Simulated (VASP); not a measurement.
# Al32ZnH10C4O48 in VASP: single point with PBE+D3(BJ)

Aim: the single point of Al32ZnH10C4O48 with PBE+D3(BJ).

Program: VASP 6.6.1. These are calculated values, not measurements. Logs are shortened: lines on timing, memory, paths and dates and some standing lists are left out, and cuts for length are marked.

### Step 1. Starting point

The cell holds a slab with vacuum, 95 atoms: a = 9.518 Å, b = 9.518 Å, c = 23.672 Å, α = 90.00°, β = 90.00°, γ = 120.00°.

The cell was built by a generator and needn't be a form met in nature.

### Step 2. Single point, PBE+D3(BJ)

INCAR reads:

```
PREC = Accurate
ENCUT = 400
EDIFF = 1E-7
ISMEAR = 0
SIGMA = 0.05
LREAL = Auto
LASPH = True
NELM = 60
ALGO = Normal
ISIF = 2
LWAVE = False
LCHARG = False
GGA = PE
IVDW = 12
NBANDS = 264
ISYM = 0
LUSENCCL = False
```

KPOINTS reads:

```
regular mesh
0
Gamma
  1 1 1
```

POSCAR reads:

```
Al32ZnH10C4O48
1.0
    9.5180000000      0.0000000000      0.0000000000
   -4.7590000000      8.2428297932      0.0000000000
    0.0000000000      0.0000000000     23.6715122133
Al O C H Zn
32 48 4 10 1
Direct
    0.0000000000      0.0000000000      0.1970793680
    0.3333333333      0.1666666667      0.3800137447
    0.3333333333      0.1666666667      0.2678822892
    0.1666666667      0.3333333333      0.4508166659
    0.0000000000      0.0000000000      0.3593494775
    0.3333333333      0.1666666667      0.1056121796
    0.1666666667      0.3333333333      0.1764151008
    0.1666666667      0.3333333333      0.2885465564
    0.0000000000      0.5000000000      0.1970793680
    0.3333333333      0.6666666667      0.3800137447
    0.3333333333      0.6666666667      0.2678822892
    0.1666666667      0.8333333333      0.4508166659
    0.0000000000      0.5000000000      0.3593494775
    0.3333333333      0.6666666667      0.1056121796
    0.1666666667      0.8333333333      0.1764151008
    0.1666666667      0.8333333333      0.2885465564
    0.5000000000      0.0000000000      0.1970793680
    0.8333333333      0.1666666667      0.3800137447
    0.8333333333      0.1666666667      0.2678822892
    0.6666666667      0.3333333333      0.4508166659
    0.5000000000      0.0000000000      0.3593494775
    0.8333333333      0.1666666667      0.1056121796
    0.6666666667      0.3333333333      0.1764151008
    0.6666666667      0.3333333333      0.2885465564
    0.5000000000      0.5000000000      0.1970793680
    0.8333333333      0.6666666667      0.3800137447
    0.8333333333      0.6666666667      0.2678822892
    0.6666666667      0.8333333333      0.4508166659
    0.5000000000      0.5000000000      0.3593494775
    0.8333333333      0.6666666667      0.1056121796
    0.6666666667      0.8333333333      0.1764151008
    0.6666666667      0.8333333333      0.2885465564
    0.1531200000      0.0000000000      0.1410136402
    0.0000000000      0.1531200000      0.1410136402
    0.3468800000      0.3468800000      0.1410136402
    0.4864533333      0.1666666667      0.3239480170
    0.3333333333      0.3197866667      0.3239480170
    0.1802133333      0.0135466667      0.3239480170
    0.3468800000      0.0000000000      0.4154152053
    0.0000000000      0.3468800000      0.4154152053
    0.1531200000      0.1531200000      0.4154152053
    0.0135466667      0.3333333333      0.2324808286
    0.1666666667      0.1802133333      0.2324808286
    0.3197866667      0.4864533333      0.2324808286
    0.1531200000      0.5000000000      0.1410136402
    0.0000000000      0.6531200000      0.1410136402
    0.3468800000      0.8468800000      0.1410136402
    0.4864533333      0.6666666667      0.3239480170
    0.3333333333      0.8197866667      0.3239480170
    0.1802133333      0.5135466667      0.3239480170
    0.3468800000      0.5000000000      0.4154152053
    0.0000000000      0.8468800000      0.4154152053
    0.1531200000      0.6531200000      0.4154152053
    0.0135466667      0.8333333333      0.2324808286
    0.1666666667      0.6802133333      0.2324808286
    0.3197866667      0.9864533333      0.2324808286
    0.6531200000      0.0000000000      0.1410136402
    0.5000000000      0.1531200000      0.1410136402
    0.8468800000      0.3468800000      0.1410136402
    0.9864533333      0.1666666667      0.3239480170
    0.8333333333      0.3197866667      0.3239480170
    0.6802133333      0.0135466667      0.3239480170
    0.8468800000      0.0000000000      0.4154152053
    0.5000000000      0.3468800000      0.4154152053
    0.6531200000      0.1531200000      0.4154152053
    0.5135466667      0.3333333333      0.2324808286
    0.6666666667      0.1802133333      0.2324808286
    0.8197866667      0.4864533333      0.2324808286
    0.6531200000      0.5000000000      0.1410136402
    0.5000000000      0.6531200000      0.1410136402
    0.8468800000      0.8468800000      0.1410136402
    0.9864533333      0.6666666667      0.3239480170
    0.8333333333      0.8197866667      0.3239480170
    0.6802133333      0.5135466667      0.3239480170
    0.8468800000      0.5000000000      0.4154152053
    0.5000000000      0.8468800000      0.4154152053
    0.6531200000      0.6531200000      0.4154152053
    0.5135466667      0.8333333333      0.2324808286
    0.6666666667      0.6802133333      0.2324808286
    0.8197866667      0.9864533333      0.2324808286
    0.6666666667      0.8333333333      0.5340390635
    0.4974048881      0.7786568760      0.5566647754
    0.6361089895      0.5836740352      0.5772242939
    0.5925750634      0.4051961770      0.5765591621
    0.7091487372      0.7524992718      0.5484735512
    0.7519846740      0.9554412604      0.5484744991
    0.4974060808      0.7786560190      0.6026171469
    0.4120875532      0.6565438184      0.5422304996
    0.4549208227      0.8594840860      0.5422307220
    0.5430903222      0.5922553247      0.6013302348
    0.7478222394      0.6519654774      0.6013638883
    0.4772551357      0.3289942297      0.5552069131
    0.6855432245      0.3897355068      0.5552137181
    0.5813802477      0.3593522766      0.6195833414
    0.6531200000      0.6531200000      0.4956128701
```

Potentials or basis: VASP PAW PBE potentials, release 64 (Al, O, C, H, Zn).

Run with:

```sh
$ cat potpaw_PBE.64/Al/POTCAR potpaw_PBE.64/O/POTCAR potpaw_PBE.64/C/POTCAR potpaw_PBE.64/H/POTCAR potpaw_PBE.64/Zn/POTCAR > POTCAR
$ mpirun -np 1 vasp_gam > vasp.out
```

OUTCAR:

```text
PREC = Accurate
   ENCUT = 400
   EDIFF = 1E-7
   ISMEAR = 0
   LREAL = Auto
   LASPH = True
   NELM = 60
   ISIF = 2
   GGA = PE
   IVDW = 12
   ISYM = 0
 IVDW          = 12

 ion  position               nearest neighbor table
   1  0.000  0.000  0.197-  80 1.85  43 1.85  54 1.85  71 1.97  34 1.97  33 1.97   7 2.79  31 2.79
                            15 2.79  27 3.22   3 3.22  19 3.22
   2  0.333  0.167  0.380-  41 1.85  64 1.85  39 1.85  37 1.97  38 1.97  36 1.97   3 2.65  29 2.79
                             5 2.79  21 2.79   4 3.22  12 3.22  20 3.22
   3  0.333  0.167  0.268-  43 1.85  66 1.85  56 1.85  37 1.97  38 1.97  36 1.97   2 2.65   8 2.79
                            16 2.79  24 2.79  25 3.22   1 3.22  17 3.22
   4  0.167  0.333  0.451-  41 1.85  51 1.85  40 1.85   2 3.22  10 3.22  18 3.22
   5  0.000  0.000  0.359-  38 1.85  73 1.85  60 1.85  41 1.97  52 1.97  63 1.97  26 2.79   2 2.79
                            18 2.79   8 3.22  32 3.22  16 3.22
   6  0.333  0.167  0.106-  35 1.85  33 1.85  58 1.85   7 3.22  15 3.22  23 3.22
   7  0.167  0.333  0.176-  35 1.85  34 1.85  45 1.85  43 1.97  44 1.97  42 1.97   8 2.65   1 2.79
                            25 2.79   9 2.79   6 3.22  14 3.22  22 3.22
   8  0.167  0.333  0.289-  37 1.85  60 1.85  50 1.85  43 1.97  44 1.97  42 1.97   7 2.65   3 2.79
                            11 2.79  19 2.79   5 3.22  29 3.22  13 3.22
   9  0.000  0.500  0.197-  68 1.85  55 1.85  42 1.85  59 1.97  46 1.97  45 1.97  15 2.79  23 2.79
                             7 2.79  19 3.22  11 3.22  27 3.22
  10  0.333  0.667  0.380-  53 1.85  76 1.85  51 1.85  49 1.97  50 1.97  48 1.97  11 2.65  21 2.79
[... 13 lines left out ...]
  18  0.833  0.167  0.380-  65 1.85  40 1.85  63 1.85  61 1.97  62 1.97  60 1.97  19 2.65  13 2.79
                            21 2.79   5 2.79  20 3.22  28 3.22   4 3.22
  19  0.833  0.167  0.268-  67 1.85  42 1.85  80 1.85  61 1.97  62 1.97  60 1.97  18 2.65  24 2.79
                            32 2.79   8 2.79   9 3.22  17 3.22   1 3.22
  20  0.667  0.333  0.451-  65 1.85  75 1.85  64 1.85  18 3.22  26 3.22   2 3.22
  21  0.500  0.000  0.359-  62 1.85  49 1.85  36 1.85  65 1.97  76 1.97  39 1.97  10 2.79  18 2.79
                             2 2.79  24 3.22  16 3.22  32 3.22
  22  0.833  0.167  0.106-  59 1.85  57 1.85  34 1.85  23 3.22  31 3.22   7 3.22
  23  0.667  0.333  0.176-  59 1.85  58 1.85  69 1.85  67 1.97  68 1.97  66 1.97  24 2.65  17 2.79
                             9 2.79  25 2.79  22 3.22  30 3.22   6 3.22
  24  0.667  0.333  0.289-  61 1.85  36 1.85  74 1.85  67 1.97  68 1.97  66 1.97  23 2.65  19 2.79
                            27 2.79   3 2.79  21 3.22  13 3.22  29 3.22
  25  0.500  0.500  0.197-  44 1.85  79 1.85  66 1.85  70 1.97  35 1.97  69 1.97  31 2.79   7 2.79
                            23 2.79   3 3.22  27 3.22  11 3.22
  26  0.833  0.667  0.380-  77 1.85  52 1.85  75 1.85  73 1.97  74 1.97  72 1.97  27 2.65   5 2.79
                            29 2.79  13 2.79  95 3.20  28 3.22  20 3.22  12 3.22
  27  0.833  0.667  0.268-  79 1.85  54 1.85  68 1.85  73 1.97  74 1.97  72 1.97  26 2.65  32 2.79
                            24 2.79  16 2.79   1 3.22  25 3.22   9 3.22
  28  0.667  0.833  0.451-  77 1.85  63 1.85  76 1.85  95 1.97  81 1.97  26 3.22  18 3.22  10 3.22

  29  0.500  0.500  0.359-  74 1.85  37 1.85  48 1.85  64 1.97  77 1.97  51 1.97   2 2.79  26 2.79
                            10 2.79  32 3.22   8 3.22  24 3.22
  30  0.833  0.667  0.106-  71 1.85  69 1.85  46 1.85  31 3.22  23 3.22  15 3.22
  31  0.667  0.833  0.176-  71 1.85  70 1.85  57 1.85  79 1.97  80 1.97  78 1.97  32 2.65  25 2.79
[... 352 lines left out ...]
   LHFCALC =     F    Hartree Fock is set to
   AEXX    =    0.0000 exact exchange contribution
   IVDW    =    12    specifies the selected vdW correction
   LEPSILON=     F    determine dielectric tensor
   LRPA    =     F    only Hartree local field effects (RPA)
 non-spin polarized calculation
 Gauss-broadening in eV      SIGMA  =   0.05
  energy-cutoff  :      400.00
  volume of cell :     1857.15
 maximum number of plane-waves:     16839
 NGX is ok and might be reduce to    64
   NGX = 31   NGY = 31   NGZ = 77

 number of electron     421.9999998 magnetization

 Free energy of the ion-electron system (eV)
  ---------------------------------------------------
  ext. energy  EPLUGINS =         0.00000000
  ---------------------------------------------------
  free energy    TOTEN  =      -634.81588937 eV

  energy without entropy =     -634.81487447  energy(sigma->0) =     -634.81538192

 E-fermi :   0.8701     XC(G=0):  -5.7120

 val. band max:        0.7698236259   @ k =   0.0000   0.0000   0.0000
 cond. band min:       0.9702863230   @ k =   0.0000   0.0000   0.0000
 fundamental gap:      0.2004626972
 Fermi energy:         0.8700586062

 k-point     1 :       0.0000    0.0000    0.0000
  band No.  band energies     occupation
      1     -19.1069      2.00000
      2     -18.7016      2.00000
      3     -18.2046      2.00000
      4     -18.1932      2.00000
      5     -18.1416      2.00000
      6     -18.0643      2.00000
[... 215 lines left out ...]
    222       3.9830      0.00000
    223       4.4440      0.00000
 [bands above 223 left out]

------------------------ aborting loop because EDIFF is reached ----------------------------------------

 Edisp (eV)  -15.30708

 E8    (eV) :    -5.8661

  FORCE on cell =-STRESS in cart. coord.  units (eV):
  Direction    XX          YY          ZZ          XY          YZ          ZX
  --------------------------------------------------------------------------------------
  -------------------------------------------------------------------------------------
  Total     -17.09326    -0.69549   -74.95132    -9.00178    -6.83622     3.81539
  in kB     -14.74645    -0.60000   -64.66091    -7.76589    -5.89764     3.29156
  external pressure =      -26.67 kB  Pullay stress =        0.00 kB

 VOLUME and BASIS-vectors are now :
 -----------------------------------------------------------------------------
  energy-cutoff  :      400.00
  volume of cell :     1857.15
      direct lattice vectors                 reciprocal lattice vectors
     9.518000000  0.000000000  0.000000000     0.105064089  0.060658780 -0.000000000
    -4.759000000  8.242829793  0.000000000     0.000000000  0.121317560  0.000000000
     0.000000000  0.000000000 23.671512213     0.000000000 -0.000000000  0.042244872

 POSITION                                       TOTAL-FORCE (eV/Angst)
 -----------------------------------------------------------------------------------
      0.00000      0.00000      4.66517        -0.012641      0.011599     -2.063622
      2.37950      1.37380      8.99550        -0.011028     -0.136158      0.658913
      2.37950      1.37380      6.34118         0.018675     -0.025433     -0.144054
      0.00000      2.74761     10.67151        -0.265976     -0.324649     -6.476608
      0.00000      0.00000      8.50635        -0.615326      0.226800      2.177779
      2.37950      1.37380      2.50000        -0.000922     -0.001841      6.561197
[... 87 lines left out ...]
      3.82342      2.96208     14.66647         0.285990     -0.596577      0.352734
      3.10820      5.38356     11.73191         3.353869     -9.193399      0.001555
 -----------------------------------------------------------------------------------
    total drift:                               -0.000276      0.000065     -0.009370

  FREE ENERGIE OF THE ION-ELECTRON SYSTEM (eV)
  ---------------------------------------------------
  free  energy   TOTEN  =      -650.1229654838 eV

  energy  without entropy=     -650.1219505844  energy(sigma->0) =     -650.12245803
```

It took 2.7 min on 1 × NVIDIA H100 80GB with 1 thread of AMD EPYC 7R13 (Zen 3), shared host; peak memory 1.9 GiB.

What came out:

```
Free energy                : -650.1230 eV
Largest force              : 12.652 eV/Å
Band gap on the k mesh     : 0.20 eV, direct
Dispersion energy per atom : -0.161 eV
```

Forces in eV/Å, atoms in the order of the input:
```
Al  -0.013  0.012 -2.064
Al  -0.011 -0.136  0.659
Al   0.019 -0.025 -0.144
Al  -0.266 -0.325 -6.477
Al  -0.615  0.227  2.178
Al  -0.001 -0.002  6.561
Al  -0.011 -0.006 -0.803
Al  -0.091 -0.097  0.017
Al   0.018 -0.005 -2.069
Al  -0.022  0.731  0.780
Al  -0.061  0.072 -0.112
Al   0.319  0.043 -6.500
Al   0.139 -0.033  1.896
Al  -0.002  0.000  6.560
Al   0.010  0.000 -0.805
Al   0.128  0.005  0.019
Al   0.006  0.000 -2.042
Al   0.206 -0.575  0.931
Al   0.012 -0.079 -0.004
Al   0.299 -0.596 -6.252
Al   0.346 -0.404  2.247
Al   0.001  0.001  6.565
Al   0.006 -0.014 -0.814
Al   0.060 -0.116 -0.024
Al  -0.010 -0.001 -2.090
Al   1.038  0.110 -0.288
Al   0.030  0.045 -0.218
Al  -3.795  8.049 -8.995
Al  -0.339 -0.702  1.119
Al   0.002  0.001  6.560
Al  -0.006  0.017 -0.803
Al  -0.102  0.205  0.022
O    1.899  0.600 -1.442
O   -1.470  1.345 -1.447
O   -0.430 -1.943 -1.439
O    0.019 -0.063 -0.079
O    0.104  0.225 -0.011
O   -0.203 -0.040 -0.038
O   -2.066 -0.545  1.497
O    1.515 -1.152  1.452
O    0.584  2.070  1.507
O   -0.104  0.162  0.109
O   -0.035 -0.148  0.139
O    0.171  0.028  0.158
O    1.902  0.602 -1.446
O   -1.471  1.344 -1.442
O   -0.429 -1.946 -1.444
O    0.380 -0.320  0.079
O   -0.120  0.073 -0.288
O   -0.119 -0.016 -0.032
O   -1.472 -0.494  1.662
O    1.247 -1.658  1.667
O    0.301  1.878  1.459
O   -0.110  0.119  0.167
O   -0.086 -0.174  0.122
O    0.146  0.035  0.130
O    1.899  0.600 -1.447
O   -1.470  1.347 -1.445
O   -0.432 -1.945 -1.443
O    0.207  0.057 -0.282
O    0.029  0.279 -0.068
O   -0.159  0.046 -0.329
O   -1.448 -0.525  0.709
O    1.422 -0.865  1.563
O    0.265  2.186  1.519
O   -0.099  0.150  0.171
O   -0.086 -0.125  0.114
O    0.131  0.037  0.185
O    1.898  0.600 -1.436
O   -1.465  1.344 -1.439
O   -0.431 -1.949 -1.444
O    0.027 -0.163 -0.017
O    0.065 -0.184  0.068
O   -0.294  0.138  0.193
O   -2.271 -0.365  1.664
O    1.178 -1.660  0.822
O    0.683  1.308  1.249
O   -0.090  0.096  0.131
O   -0.048 -0.168  0.174
O    0.195 -0.013  0.109
C   -1.948  3.717  0.435
C    0.021  0.326  0.131
C    1.495 -4.118  0.044
C   -0.484  0.043  0.950
H    0.086  2.804  3.123
H    0.123  0.538 -0.472
H   -0.129 -0.009  0.508
H   -0.378 -0.352 -0.107
H   -0.278  0.148 -0.294
H   -0.190  0.064 -0.210
H    0.430  0.308 -0.001
H   -0.207 -0.193 -0.185
H    0.662 -0.095 -0.250
H    0.286 -0.597  0.353
Zn   3.354 -9.193  0.002
```

Levels at points of the mesh, in eV from the valence-band top:
```
           k point  band 209  band 210  band 211  band 212  band 213  band 214
(0.00, 0.00, 0.00)     -0.07     -0.07      0.00      0.20      0.42      0.57
```

Caveat: the cutoff is under 1.25 times the usual one of these potentials, so pressure, stress and relaxed cells hold a basis-set (Pulay) error.
